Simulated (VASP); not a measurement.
```xyz
2
Lattice="0.0000 2.1992 2.1809 2.2163 0.0000 2.1809 2.2163 2.1992 0.0000" Properties=species:S:1:pos:R:3 pbc="T T T"
Ti     0.0000     0.0000     0.0000
C      2.3137     2.1992     2.1809
```

The base run (VASP): PBE GGA, plane waves, VASP's PBE PAW potentials (set 64). Settings: 520 eV cut-off, 13×13×13 Γ-centred mesh, first-order Methfessel-Paxton smearing of 0.10 eV, potentials Ti_sv C.

One setting is varied; ΔE counts from the base run. The base run took about 30 core-seconds. The timings are rough (shared machines, no repeats); factors under 2 mean little.

Pressures at a finite cut-off, here 520 eV, hold a Pulay part, which wasn't tested here.

| setting | cost over the base run | electronic steps | ΔE (meV/atom) | pressure (GPa) |
|---|---|---|---|---|
| KPOINTS 4×4×4 Monkhorst-Pack mesh | about 1/5 | 15 | 10.4 | -8.77 |
| KPOINTS 7×7×7 Monkhorst-Pack mesh | about 1/3 | 14 | 2.3 | -9.00 |
| base run | reference | 15 | 0.0 | -8.96 |
| KPOINTS 12×12×12 Monkhorst-Pack mesh | about 2 times | 15 | -0.2 | -8.95 |
| KPOINTS 14×14×14 Monkhorst-Pack mesh | … | 15 | … | -8.95 |

Problem. Some entries are withheld; supply them.

Solution. 
- KPOINTS 14×14×14 Monkhorst-Pack mesh, cost over the base run: about 4 times
- KPOINTS 14×14×14 Monkhorst-Pack mesh, ΔE (meV/atom): -0.1

Left out are runs that failed, have no time on record or changed the cell.

The compound is TiC in the rock salt structure. The cell was not relaxed at this level, it is distorted from the ideal structure.
